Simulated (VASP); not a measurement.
# LiHfP (P3m1) in VASP: a series of runs

The runs below take LiHfP through single point, relaxation of cell and atoms, with LDA, PBE.

Program: VASP 6.6.1. These are calculated values, not measurements. Logs are shortened: lines on timing, memory, paths and dates and some standing lists are left out, and cuts for length are marked.

## (1) The cell of the first run

The structure is trigonal, space group P3m1 (No. 156). The conventional cell has a = 3.615 Å, b = 3.615 Å, c = 6.242 Å, α = 90.00°, β = 90.00°, γ = 120.00°. Within 3.4 Å of Hf (site symmetry 3m) lie 3 P at 2.43 Å and 3 Li at 3.31 Å. Li (site symmetry 3m) has 1 P at 2.43 Å and 3 Hf at 3.31 Å within 3.4 Å. P (site symmetry 3m) has 3 Hf at 2.43 Å and 1 Li at 2.43 Å within 3.2 Å.

## (2) Single point, LDA

The input, INCAR:

```
SYSTEM = LiHfP
ALGO = Normal
EDIFF = 1E-7
ENCUT = 520
GGA = CA
ISIF = 2
ISMEAR = 0
LASPH = .True.
LCHARG = .False.
LREAL = .False.
LWAVE = .False.
NBANDS = 16
NELM = 60
PREC = Accurate
SIGMA = 0.02
```

The input, KPOINTS:

```
k-points
0
Gamma
  10 10 6
  0 0 0
```

The input, POSCAR:

```
LiHfP
1.0
    3.6149571190      0.0000000000      0.0000000000
   -1.8074785595      3.1306446986      0.0000000000
    0.0000000000      0.0000000000      6.2417367764
Hf Li P
1 1 1
Direct
    0.0000000000      0.0000000000      0.0229353317
    0.3333333333      0.6666666667      0.6119430403
    0.3333333333      0.6666666667      0.2221216282
```

Potentials or basis: VASP PAW LDA potentials, release 64 (Hf_pv, Li_sv, P).

Command:

```sh
> cat potpaw_LDA.64/Hf_pv/POTCAR potpaw_LDA.64/Li_sv/POTCAR potpaw_LDA.64/P/POTCAR > POTCAR
> mpirun -np 1 vasp_std > vasp.out
```

OUTCAR:

```text
SYSTEM = LiHfP
   EDIFF = 1E-7
   ENCUT = 520
   GGA = CA
   ISIF = 2
   ISMEAR = 0
   LASPH = .True.
   LREAL = .False.
   NELM = 60
   PREC = Accurate

 ion  position               nearest neighbor table
   1  0.000  0.000  0.023-   3 2.43   3 2.43   3 2.43
   2  0.333  0.667  0.612-   3 2.43
   3  0.333  0.667  0.222-   1 2.43   1 2.43   1 2.43   2 2.43

  LATTYP: Found a hexagonal cell.
 ALAT       =     3.6149571190
 C/A-ratio  =     1.7266419963

  Lattice vectors:

 A1 = (   3.6149571190,   0.0000000000,   0.0000000000)
 A2 = (  -1.8074785595,   3.1306446986,   0.0000000000)
 A3 = (   0.0000000000,   0.0000000000,   6.2417367764)

Analysis of symmetry for initial positions (statically):
=====================================================================
 Subroutine PRICEL returns:
 Original cell was already a primitive cell.

 Routine SETGRP: Setting up the symmetry group for a
 hexagonal supercell.

 Subroutine GETGRP returns: Found  6 space group operations
 (whereof  6 operations were pure point group operations)
 out of a pool of 24 trial point group operations.

The static configuration has the point symmetry C_3v.

Analysis of symmetry for dynamics (positions and initial velocities):
=====================================================================
 Subroutine PRICEL returns:
 Original cell was already a primitive cell.

 Routine SETGRP: Setting up the symmetry group for a
 hexagonal supercell.

 Subroutine GETGRP returns: Found  6 space group operations
 (whereof  6 operations were pure point group operations)
 out of a pool of 24 trial point group operations.

The dynamic configuration has the point symmetry C_3v.

 Subroutine INISYM returns: Found  6 space group operations
 (whereof  6 operations are pure point group operations),
 and found     1 'primitive' translations

----------------------------------------------------------------------------------------

                                     Primitive cell

  volume of cell :      70.6386

  direct lattice vectors                    reciprocal lattice vectors
     3.614957119  0.000000000  0.000000000     0.276628454  0.159711513  0.000000000
    -1.807478560  3.130644699  0.000000000     0.000000000  0.319423025  0.000000000
     0.000000000  0.000000000  6.241736776     0.000000000  0.000000000  0.160211819

  length of vectors
     3.614957119  3.614957119  6.241736776     0.319423025  0.319423025  0.160211819

  position of ions in fractional coordinates (direct lattice)
     0.000000000  0.000000000  0.022935332
     0.333333333  0.666666667  0.611943040
     0.333333333  0.666666667  0.222121628

  ion indices of the primitive-cell ions
   primitive index   ion index
                 1           1
                 2           2
                 3           3

----------------------------------------------------------------------------------------

 KPOINTS: k-points

Automatic generation of k-mesh.
 Grid dimensions read from file:
 generate k-points for:   10   10    6

 Generating k-lattice:

  Cartesian coordinates                     Fractional coordinates (reciprocal lattice)
     0.027662845  0.015971151  0.000000000     0.100000000 -0.000000000  0.000000000
     0.000000000  0.031942303  0.000000000     0.000000000  0.100000000  0.000000000
     0.000000000  0.000000000  0.026701970     0.000000000  0.000000000  0.166666667

  Length of vectors
     0.031942303  0.031942303  0.026701970

  Shift w.r.t. Gamma in fractional coordinates (k-lattice)
     0.000000000  0.000000000  0.000000000

 Subroutine IBZKPT returns following result:
 ===========================================

 Found     72 irreducible k-points:

 Following reciprocal coordinates:
            Coordinates               Weight
  0.000000  0.000000  0.000000      1.000000
  0.100000  0.000000  0.000000      6.000000
  0.200000  0.000000  0.000000      6.000000
  0.300000  0.000000  0.000000      6.000000
  0.400000 -0.000000  0.000000      6.000000
  0.500000  0.000000  0.000000      3.000000
[... 16 lines left out ...]
  0.000000  0.400000  0.166667      6.000000
  0.500000  0.000000  0.166667      6.000000
 [... further k-points ...]
   k-points           NKPTS =     72   k-points in BZ     NKDIM =     72   number of bands    NBANDS=     16
   number of dos      NEDOS =    301   number of ions     NIONS =      3
   total plane-waves  NPLWV =  37632
   dimension x,y,z NGX =    28 NGY =   28 NGZ =   48
   dimension x,y,z NGXF=    56 NGYF=   56 NGZF=   96
   ions per type =               1   1   1
   NGX,Y,Z   is equivalent  to a cutoff of  12.88, 12.88, 12.78 a.u.
   NGXF,Y,Z  is equivalent  to a cutoff of  25.75, 25.75, 25.57 a.u.
 SYSTEM =  LiHfP
   PREC   = accura    normal or accurate (medium, high low for compatibility)
   ISTART =      0    job   : 0-new  1-cont  2-samecut
   ICHARG =      2    charge: 1-file 2-atom 10-const
   ISPIN  =      1    spin polarized calculation?
   LNONCOLLINEAR =      F non collinear calculations
   LSORBIT =      F    spin-orbit coupling
   LASPH  =      T    aspherical Exc in radial PAW
   ENCUT  =  520.0 eV  38.22 Ry    6.18 a.u.   6.72  6.72 11.61*2*pi/ulx,y,z
   NELM   =     60;   NELMIN=  2; NELMDL= -5     # of ELM steps
   EDIFF  = 0.1E-06   stopping-criterion for ELM
   LREAL  =      F    real-space projection
   EDIFFG = 0.1E-05   stopping-criterion for IOM
   NSW    =      0    number of steps for IOM
   IBRION =     -1    ionic relax: 0-MD 1-quasi-New 2-CG
   NFREE  =      0    steps in history (QN), initial steepest desc. (CG)
   ISIF   =      2    stress and relaxation
   ISYM   =      2    0-nonsym 1-usesym 2-fastsym
   POTIM  = 0.5000    time-step for ionic-motion
   TEBEG  =    0.0;   TEEND  =   0.0 temperature during run
   PSTRESS=    0.0 pullay stress
   NELECT =      18.0000    total number of electrons
   NUPDOWN=      -1.0000    fix difference up-down
   EMIN   =  10.00;   EMAX   =-10.00  energy-range for DOS
   EFERMI =   0.00;   METHOD = LEGACY
   ISMEAR =     0;   SIGMA  =   0.02  broadening in eV -4-tet -1-fermi 0-gaus
   EFERMI_NEDOS =   21; number of points for ismear=-14 and -15
   IALGO  =     38    algorithm
   IMIX   =      4    mixing-type and parameters
     AMIX     =   0.40;   BMIX     =  1.00
     AMIX_MAG =   1.60;   BMIX_MAG =  1.00
  volume/ion in A,a.u.               =      23.55       158.90
  Fermi-wavevector in a.u.,A,eV,Ry     =   1.037891  1.961329 14.656423  1.077217
  Thomas-Fermi vector in A             =   2.172349
   LORBIT       =      0    0 simple, 1 ext, 2 COOP (PROOUT), +10 PAW based schemes
   GGA     = CA    functional components
   LHFCALC =     F    Hartree Fock is set to
   AEXX    =    0.0000 exact exchange contribution
   IVDW    =     0    specifies the selected vdW correction
   LEPSILON=     F    determine dielectric tensor
   LRPA    =     F    only Hartree local field effects (RPA)
 non-spin polarized calculation
 Gauss-broadening in eV      SIGMA  =   0.02
  energy-cutoff  :      520.00
  volume of cell :       70.64
 maximum number of plane-waves:      1923
 NGX is ok and might be reduce to    28
   NGX = 13   NGY = 13   NGZ = 23

 number of electron      18.0000003 magnetization

 Free energy of the ion-electron system (eV)
  ---------------------------------------------------
  ext. energy  EPLUGINS =         0.00000000
  ---------------------------------------------------
  free energy    TOTEN  =       -19.16849030 eV

  energy without entropy =      -19.16849030  energy(sigma->0) =      -19.16849030

 E-fermi :   2.6963     XC(G=0):  -8.9394

 val. band max:        2.5206753508   @ k =   0.2000   0.2000   0.5000
 cond. band min:       2.8184562369   @ k =   0.2000   0.2000   0.5000
 fundamental gap:      0.2977808861
 Fermi energy:         2.6962522058

 k-point     1 :       0.0000    0.0000    0.0000
  band No.  band energies     occupation
      1     -42.9063      2.00000
      2     -28.1818      2.00000
      3     -27.9573      2.00000
      4     -27.9573      2.00000
      5      -8.2252      2.00000
      6      -1.8071      2.00000
[... 8 lines left out ...]
     15       8.1572      0.00000
     16       8.7836      0.00000

 k-point     2 :       0.1000    0.0000    0.0000
  band No.  band energies     occupation
      1     -42.9061      2.00000
      2     -28.1791      2.00000
      3     -27.9764      2.00000
      4     -27.9618      2.00000
      5      -8.1157      2.00000
      6      -1.6602      2.00000
[... 8 lines left out ...]
     15       8.6269      0.00000
     16       9.5575      0.00000

 k-point     3 :       0.2000    0.0000    0.0000
  band No.  band energies     occupation
      1     -42.9057      2.00000
      2     -28.1719      2.00000
      3     -28.0259      2.00000
      4     -27.9735      2.00000
      5      -7.8186      2.00000
      6      -1.2776      2.00000
[... 8 lines left out ...]
     15       9.3168      0.00000
     16       9.7923      0.00000

 k-point     4 :       0.3000    0.0000    0.0000
  band No.  band energies     occupation
      1     -42.9052      2.00000
      2     -28.1630      2.00000
      3     -28.0863      2.00000
      4     -27.9879      2.00000
      5      -7.4258      2.00000
      6      -1.2803      2.00000
[... 8 lines left out ...]
     15       8.3106      0.00000
     16       9.7795      0.00000
[... 324 lines left out ...]
 k-point    22 :       0.4000   -0.0000    0.1667
  band No.  band energies     occupation
      1     -42.9047      2.00000
      2     -28.1563      2.00000
      3     -28.1341      2.00000
      4     -27.9996      2.00000
      5      -7.0793      2.00000
      6      -1.6832      2.00000
[... 8 lines left out ...]
     15       7.3052      0.00000
     16       9.2950      0.00000

 k-point    23 :       0.0000    0.4000    0.1667
  band No.  band energies     occupation
      1     -42.9047      2.00000
      2     -28.1563      2.00000
      3     -28.1341      2.00000
      4     -27.9996      2.00000
      5      -7.0809      2.00000
      6      -1.6323      2.00000
[... 8 lines left out ...]
     15       7.3289      0.00000
     16       9.1436      0.00000

 k-point    24 :       0.5000    0.0000    0.1667
  band No.  band energies     occupation
      1     -42.9046      2.00000
      2     -28.1569      2.00000
      3     -28.1491      2.00000
      4     -28.0040      2.00000
      5      -6.9398      2.00000
      6      -1.8150      2.00000
[... 8 lines left out ...]
     15       6.9707      0.00000
     16       8.9009      0.00000

 [... further k-points ...]
[... 5 lines left out ...]
  --------------------------------------------------------------------------------------
  -------------------------------------------------------------------------------------
  Total        0.0068792      0.0068792      0.0068139      0.0000000      0.0000000     -0.0000000
  in kB        0.1560299      0.1560299      0.1545490      0.0000000      0.0000000     -0.0000000
  external PRESSURE =       0.1555362 kB  Pullay stress =       0.0000000 kB

 VOLUME and BASIS-vectors are now :
 -----------------------------------------------------------------------------
  energy-cutoff  :      520.00
  volume of cell :       70.64
      direct lattice vectors                 reciprocal lattice vectors
     3.614957119  0.000000000  0.000000000     0.276628454  0.159711513  0.000000000
    -1.807478560  3.130644699  0.000000000     0.000000000  0.319423025  0.000000000
     0.000000000  0.000000000  6.241736776     0.000000000  0.000000000  0.160211819

 POSITION                                       TOTAL-FORCE (eV/Angst)
 -----------------------------------------------------------------------------------
      0.00000      0.00000      0.14316         0.000000     -0.000000     -0.004077
     -0.00000      2.08710      3.81959        -0.000000      0.000000     -0.003662
     -0.00000      2.08710      1.38642         0.000000     -0.000000      0.007740
 -----------------------------------------------------------------------------------
    total drift:                                0.000001     -0.000000      0.000149

  FREE ENERGIE OF THE ION-ELECTRON SYSTEM (eV)
  ---------------------------------------------------
  free  energy   TOTEN  =       -19.1684902987 eV

  energy  without entropy=      -19.1684902987  energy(sigma->0) =      -19.16849030
```

Run time: 64 s. Hardware: 1 thread of AMD EPYC 7R43 (Zen 3), shared host; peak memory 0.19 GiB.

Results:

| Quantity | Value |
| --- | --- |
| Free energy | -19.1685 eV |
| Largest force | 0.008 eV/Å |
| Band gap on the k mesh | 0.30 eV |

Forces in eV/Å, atoms in the order of the input:
```
Hf   0.000  0.000 -0.004
Li   0.000  0.000 -0.004
P    0.000  0.000  0.008
```

Levels at points of the mesh, in eV from the valence-band top:
| k point | band 6 | band 7 | band 8 | band 9 | band 10 | band 11 | band 12 | band 13 |
| --- | --- | --- | --- | --- | --- | --- | --- | --- |
| (0.00, 0.00, 0.00) | -4.33 | -1.75 | -1.75 | -1.72 | 1.80 | 1.80 | 2.29 | 5.33 |
| (0.50, 0.00, 0.00) | -4.35 | -2.43 | -1.57 | -0.22 | 0.46 | 1.59 | 3.57 | 3.69 |
| (0.00, 0.00, 0.50) | -4.58 | -1.75 | -1.75 | -1.00 | 1.77 | 1.77 | 1.91 | 4.40 |
| (0.50, 0.00, 0.50) | -4.28 | -2.39 | -1.59 | -0.30 | 0.70 | 0.82 | 3.60 | 3.76 |

Caveat: the cutoff is under 1.25 times the usual one of these potentials, so pressure, stress and relaxed cells hold a basis-set (Pulay) error; semilocal functionals underestimate gaps, and a narrow one can read as zero; spin-orbit coupling is left out, which moves the levels of the heavy elements. A k mesh can miss the band edges.

## (3) Single point, PBE

This run uses another cell than the first one, of 25.14 Å³/atom.

The input, INCAR:

```
  PREC = Accurate
  ENCUT = 520
  EDIFF = 1E-6
  ISMEAR = 0
  SIGMA = 0.02
  LREAL = False
  LASPH = True
  NELM = 80
  ALGO = Normal
  ISIF = 2
  LWAVE = False
  LCHARG = False
  GGA = PE
  NBANDS = 16
```

The input, KPOINTS:

```
Automatic mesh
0
Gamma
  10 10 6
```

The input, POSCAR:

```
LiHfP
1.0
    3.6949415349      0.0000000000      0.0000000000
   -1.8474707675      3.1999132347      0.0000000000
    0.0000000000      0.0000000000      6.3798571572
Hf Li P
1 1 1
Direct
    0.0000000000      0.0000000000      0.0249644951
    0.3333333333      0.6666666667      0.6105681378
    0.3333333333      0.6666666667      0.2214673673
```

Potentials or basis: VASP PAW PBE potentials, release 64 (Hf_pv, Li_sv, P).

Command:

```sh
> cat potpaw_PBE.64/Hf_pv/POTCAR potpaw_PBE.64/Li_sv/POTCAR potpaw_PBE.64/P/POTCAR > POTCAR
> mpirun -np 1 vasp_std > vasp.out
```

Wall time 62 s (1 thread of AMD EPYC 7R43 (Zen 3), shared host); peak memory 0.21 GiB.

It converged, with:

```
Free energy            : -17.7690 eV
Largest force          : 0.035 eV/Å
Band gap on the k mesh : 0.37 eV (least direct gap 0.37 eV)
```

Forces in eV/Å, atoms in the order of the input:
```
Hf   0.000  0.000  0.035
Li   0.000  0.000 -0.001
P    0.000  0.000 -0.034
```

Levels at points of the mesh, in eV from the valence-band top:
| k point | band 7 | band 8 | band 9 | band 10 | band 11 | band 12 |
| --- | --- | --- | --- | --- | --- | --- |
| (0.00, 0.00, 0.00) | -1.77 | -1.77 | -1.73 | 1.77 | 1.77 | 2.30 |
| (0.50, 0.00, 0.00) | -2.36 | -1.61 | -0.20 | 0.49 | 1.49 | 3.39 |
| (0.00, 0.00, 0.50) | -1.76 | -1.76 | -0.98 | 1.75 | 1.75 | 1.91 |
| (0.50, 0.00, 0.50) | -2.34 | -1.63 | -0.29 | 0.69 | 0.89 | 3.40 |

Caveat: the cutoff is under 1.25 times the usual one of these potentials, so pressure, stress and relaxed cells hold a basis-set (Pulay) error; semilocal functionals underestimate gaps, and a narrow one can read as zero; spin-orbit coupling is left out, which moves the levels of the heavy elements.

[end of part 1 of 2]
